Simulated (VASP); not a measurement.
Method: r2SCAN meta-GGA, VASP's PBE PAW potentials (set 64) (plane waves; VASP).

Input for VASP

**POSCAR**
```
Li
1
   -1.7322306620     1.7322306620     1.7322306620
    1.7322306620    -1.7322306620     1.7322306620
    1.7322306620     1.7322306620    -1.7322306620
Li
1
Direct
  0.0000000000   0.0000000000   0.0000000000
```

File KPOINTS:
```
Regular mesh
0
Gamma
  13 13 13
0 0 0
```

### INCAR
```
SYSTEM = Li
PREC = Accurate
ENCUT = 520
EDIFF = 1E-6
NELM = 100
ALGO = Normal
LREAL = .FALSE.
LASPH = .TRUE.
ISMEAR = 1
SIGMA = 0.1
METAGGA = R2SCAN
LMIXTAU = .TRUE.
LWAVE = .FALSE.
LCHARG = .FALSE.
IBRION = 2
ISIF = 3
NSW = 60
EDIFFG = -0.01
```

POTCAR, in this order: Li_sv (PBE.64 set). Program: vasp_std.

The resulting files:

### OUTCAR
```
 ion  position               nearest neighbor table
   1  0.000  0.000  0.000-
  LATTYP: Found a body centered cubic cell.
 ALAT       =     3.4644613240
 Subroutine PRICEL returns:
 Original cell was already a primitive cell.
 Subroutine GETGRP returns: Found 48 space group operations
The static configuration has the point symmetry O_h .
The dynamic configuration has the point symmetry O_h .
 Subroutine INISYM returns: Found 48 space group operations
 Subroutine IBZKPT returns following result:
 Found     84 irreducible k-points:

 Following reciprocal coordinates:
            Coordinates               Weight
  0.000000  0.000000  0.000000      1.000000
  0.076923  0.000000  0.000000     12.000000
  0.153846  0.000000  0.000000     12.000000
  0.230769  0.000000  0.000000     12.000000
  0.307692  0.000000  0.000000     12.000000
  0.384615  0.000000  0.000000     12.000000
  0.461538  0.000000  0.000000     12.000000
  0.076923  0.076923  0.000000     24.000000
  0.153846  0.076923 -0.000000     48.000000
  0.230769  0.076923  0.000000     48.000000
  0.307692  0.076923 -0.000000     48.000000
  0.384615  0.076923 -0.000000     48.000000
  0.461538  0.076923  0.000000     24.000000
  0.153846  0.153846  0.000000     24.000000
  0.230769  0.153846  0.000000     48.000000
  0.307692  0.153846 -0.000000     48.000000
  0.384615  0.153846 -0.000000     48.000000
  0.230769  0.230769  0.000000     24.000000
  0.307692  0.230769  0.000000     48.000000
  0.384615  0.230769  0.000000     24.000000
  0.307692  0.307692  0.000000     24.000000
  0.076923  0.076923  0.076923      8.000000
  0.153846  0.076923  0.076923     24.000000
  0.230769  0.076923  0.076923     24.000000
  0.307692  0.076923  0.076923     24.000000
...
```

File OSZICAR:
```
       N       E                     dE             d eps       ncg     rms          rms(c)
DAV:   1     0.239855780455E+00    0.23986E+00   -0.70717E+02   845   0.416E+02
DAV:   2    -0.245836458003E+01   -0.26982E+01   -0.26445E+01  1155   0.669E+01
DAV:   3    -0.265653098701E+01   -0.19817E+00   -0.19815E+00  1110   0.116E+01
DAV:   4    -0.266031901366E+01   -0.37880E-02   -0.37868E-02  1090   0.166E+00
DAV:   5    -0.266034417345E+01   -0.25160E-04   -0.25160E-04  1080   0.138E-01    0.126E-01
DAV:   6    -0.225069700083E+01    0.40965E+00   -0.16442E-01  1205   0.282E+00    0.348E-01
DAV:   7    -0.223071534010E+01    0.19982E-01   -0.13404E-02  1205   0.131E+00    0.252E-01
DAV:   8    -0.238332714298E+01   -0.15261E+00   -0.36222E-02  1010   0.293E+00    0.995E-02
DAV:   9    -0.237917908528E+01    0.41481E-02   -0.11167E-02   855   0.167E+00    0.357E-02
DAV:  10    -0.238376721866E+01   -0.45881E-02   -0.10596E-02   840   0.185E+00    0.324E-02
DAV:  11    -0.238177439398E+01    0.19928E-02   -0.17436E-03   860   0.655E-01    0.972E-03
DAV:  12    -0.238209137764E+01   -0.31698E-03   -0.12093E-04   850   0.135E-01    0.889E-03
DAV:  13    -0.238186028753E+01    0.23109E-03   -0.15418E-04   910   0.174E-01    0.728E-03
DAV:  14    -0.238186262247E+01   -0.23349E-05   -0.66183E-05   865   0.121E-01    0.523E-03
DAV:  15    -0.238186690723E+01   -0.42848E-05   -0.54264E-06  1010   0.337E-02    0.502E-03
DAV:  16    -0.238185493741E+01    0.11970E-04   -0.29021E-07   950   0.793E-03    0.546E-03
DAV:  17    -0.238193185988E+01   -0.76922E-04   -0.13256E-05   920   0.334E-02    0.343E-03
DAV:  18    -0.238195912646E+01   -0.27267E-04   -0.17780E-06  1085   0.134E-02    0.274E-03
DAV:  19    -0.238201212808E+01   -0.53002E-04   -0.86773E-06   910   0.228E-02    0.124E-03
DAV:  20    -0.238200081116E+01    0.11317E-04   -0.16689E-07   845   0.529E-03    0.106E-03
DAV:  21    -0.238200551350E+01   -0.47023E-05   -0.10930E-07   515   0.378E-03    0.659E-04
DAV:  22    -0.238200389617E+01    0.16173E-05   -0.39408E-08   435   0.231E-03    0.459E-04
DAV:  23    -0.238201016956E+01   -0.62734E-05   -0.19913E-07   660   0.448E-03    0.170E-04
DAV:  24    -0.238201343754E+01   -0.32680E-05   -0.47851E-08   435   0.211E-03    0.316E-05
DAV:  25    -0.238201230104E+01    0.11365E-05   -0.11695E-08   425   0.123E-03    0.493E-05
DAV:  26    -0.238201349520E+01   -0.11942E-05   -0.77377E-09   435   0.665E-04    0.154E-05
DAV:  27    -0.238201384691E+01   -0.35170E-06   -0.27402E-09   425   0.486E-04
   1 F= -.23820138E+01 E0= -.23819801E+01  d E =-.238201E+01
       N       E                     dE             d eps       ncg     rms          rms(c)
DAV:   1    -0.238204083306E+01   -0.27338E-04   -0.20052E-04  1135   0.152E-01    0.306E-02
DAV:   2    -0.238203492085E+01    0.59122E-05   -0.28482E-05   900   0.581E-02    0.204E-02
DAV:   3    -0.238201556116E+01    0.19360E-04   -0.14794E-05   855   0.550E-02    0.454E-03
DAV:   4    -0.238201416176E+01    0.13994E-05   -0.17580E-05   840   0.625E-02    0.223E-03
DAV:   5    -0.238200136983E+01    0.12792E-04   -0.22769E-06   850   0.232E-02    0.572E-04
DAV:   6    -0.238200076289E+01    0.60694E-06   -0.94825E-08   440   0.253E-03
   2 F= -.23820008E+01 E0= -.23819671E+01  d E =0.130840E-04
       N       E                     dE             d eps       ncg     rms          rms(c)
DAV:   1    -0.238210783888E+01   -0.10647E-03   -0.18333E-03  1130   0.458E-01    0.923E-02
DAV:   2    -0.238205341179E+01    0.54427E-04   -0.23896E-04   885   0.171E-01    0.608E-02
DAV:   3    -0.238215788417E+01   -0.10447E-03   -0.12904E-04   840   0.167E-01    0.112E-02
DAV:   4    -0.238198974640E+01    0.16814E-03   -0.15457E-04   840   0.184E-01    0.651E-03
DAV:   5    -0.238193462063E+01    0.55126E-04   -0.21061E-05   840   0.714E-02    0.155E-03
DAV:   6    -0.238193229008E+01    0.23305E-05   -0.12577E-06  1045   0.767E-03    0.207E-03
DAV:   7    -0.238194346536E+01   -0.11175E-04   -0.18802E-07   720   0.506E-03    0.217E-03
DAV:   8    -0.238188836462E+01    0.55101E-04   -0.94680E-06   920   0.248E-02    0.534E-04
DAV:   9    -0.238178246217E+01    0.10590E-03   -0.18532E-05   960   0.402E-02    0.349E-03
DAV:  10    -0.238182027211E+01   -0.37810E-04   -0.20797E-06   855   0.208E-02    0.142E-03
DAV:  11    -0.238186276641E+01   -0.42494E-04   -0.36877E-06   935   0.144E-02    0.323E-04
DAV:  12    -0.238185999482E+01    0.27716E-05   -0.67765E-08   430   0.282E-03    0.109E-04
DAV:  13    -0.238186626726E+01   -0.62724E-05   -0.54375E-08   435   0.248E-03    0.527E-04
DAV:  14    -0.238186161882E+01    0.46484E-05   -0.24222E-08   420   0.191E-03    0.269E-04
DAV:  15    -0.238185653275E+01    0.50861E-05   -0.54218E-08   420   0.200E-03    0.322E-05
DAV:  16    -0.238185734582E+01   -0.81307E-06   -0.71077E-09   420   0.832E-04
   3 F= -.23818573E+01 E0= -.23818232E+01  d E =0.156501E-03
```

### OUTCAR
```
------------------------ aborting loop because EDIFF is reached ----------------------------------------
  FORCE on cell =-STRESS in cart. coord.  units (eV):
  Direction    XX          YY          ZZ          XY          YZ          ZX
  --------------------------------------------------------------------------------------
  Total       -0.0053843     -0.0053843     -0.0053843      0.0000000      0.0000000     -0.0000000
  in kB       -0.4178818     -0.4178818     -0.4178818      0.0000000      0.0000000     -0.0000000
  external PRESSURE =      -0.4178818 kB  Pullay stress =       0.0000000 kB
  volume of cell :       20.64
      direct lattice vectors                 reciprocal lattice vectors
    -1.728128434  1.728128434  1.728128434     0.000000000  0.289330347  0.289330347
     1.728128434 -1.728128434  1.728128434     0.289330347  0.000000000  0.289330347
     1.728128434  1.728128434 -1.728128434     0.289330347  0.289330347  0.000000000
 POSITION                                       TOTAL-FORCE (eV/Angst)
 -----------------------------------------------------------------------------------
      0.00000     -0.00000      0.00000        -0.000000     -0.000000     -0.000000
 -----------------------------------------------------------------------------------
    total drift:                               -0.000000      0.000000      0.000000
  FREE ENERGIE OF THE ION-ELECTRON SYSTEM (eV)
  ---------------------------------------------------
  free  energy   TOTEN  =        -2.3818573458 eV

  energy  without entropy=       -2.3817550360  energy(sigma->0) =       -2.38182324

 reached required accuracy - stopping structural energy minimisation
```
(Selected blocks of OUTCAR.)

### CONTCAR
```
Li
   1.00000000000000
    -1.7281284344698900    1.7281284344698900    1.7281284344698900
     1.7281284344698900   -1.7281284344698900    1.7281284344698900
     1.7281284344698900    1.7281284344698900   -1.7281284344698900
  Li
     1
Direct
     0.0000000000000000    0.0000000000000000    0.0000000000000000
```

The compound is Li in the bcc structure. This run relaxes it. Symmetry was kept, so distortions that lower it aren't found. The start is the result of an earlier pass. The energy ends slightly above its starting value although the stress shrinks: at this small scale the two disagree numerically, so the final volume rests on the stress, and the energy change doesn't show which volume is more stable.
